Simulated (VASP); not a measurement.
Level of theory: PBE GGA, VASP's PBE PAW potentials (set 64) (plane waves; VASP).

Input for VASP

### POSCAR
```
LiH(110) slab
1
    2.8272744988    -0.0000000000    -0.0000000000
   -0.0000000000     3.9983694796     0.0000000000
    0.0000000000     0.0000000000    26.0089848079
Li H
8 8
Direct
  0.0000000000   0.0000000000   0.3097680000
  0.5000000000   0.5000000000   0.3641200000
  0.0000000000   0.0000000000   0.4184720000
  0.5000000000   0.5000000000   0.4728240000
  0.0000000000   0.0000000000   0.5271760000
  0.5000000000   0.5000000000   0.5815280000
  0.0000000000   0.0000000000   0.6358800000
  0.5000000000   0.5000000000   0.6902320000
  0.5000000000   0.0000000000   0.3641200000
  0.0000000000   0.5000000000   0.3097680000
  0.5000000000   0.0000000000   0.4728240000
  0.0000000000   0.5000000000   0.4184720000
  0.5000000000   0.0000000000   0.5815280000
  0.0000000000   0.5000000000   0.5271760000
  0.5000000000   0.0000000000   0.6902320000
  0.0000000000   0.5000000000   0.6358800000
```

### INCAR
```
ALGO = Normal
DIPOL = 0.5 0.5 0.5
EDIFF = 1E-5
EDIFFG = -0.03
ENCUT = 450
GGA = PE
IBRION = 2
IDIPOL = 3
ISIF = 2
ISMEAR = 0
LASPH = T
LCHARG = F
LDIPOL = T
LREAL = F
LWAVE = T
NELM = 100
NELMIN = 4
NSW = 50
PREC = Normal
SIGMA = 0.05
SYSTEM = LiH(110) slab
```

File KPOINTS:
```
Automatic mesh
0
Gamma
7 5 1
0 0 0
```

POTCAR, in this order: Li_sv H (PBE.64 set). Program: vasp_std.

Problem. What does the run give for the energy per atom (σ→0)?

Solution. 
```yaml
energy per atom (σ→0): -3.001 eV/atom
```

### OSZICAR
```
...
DAV:   4    -0.480170184594E+02   -0.90267E-06   -0.10055E-06   480   0.672E-03
  10 F= -.48017018E+02 E0= -.48017018E+02  d E =-.667245E-02
       N       E                     dE             d eps       ncg     rms          rms(c)
DAV:   1    -0.480171022882E+02   -0.84731E-04   -0.25916E-01   602   0.350E+00    0.421E-02
DAV:   2    -0.480175157630E+02   -0.41347E-03   -0.43575E-03   713   0.438E-01    0.181E-02
DAV:   3    -0.480175342481E+02   -0.18485E-04   -0.27949E-04  1022   0.933E-02    0.732E-03
DAV:   4    -0.480175338555E+02    0.39267E-06   -0.99119E-06   614   0.214E-02
  11 F= -.48017534E+02 E0= -.48017534E+02  d E =-.515396E-03
```

The cell is a thin slab with vacuum, built from LiH (rock salt): (110) face.
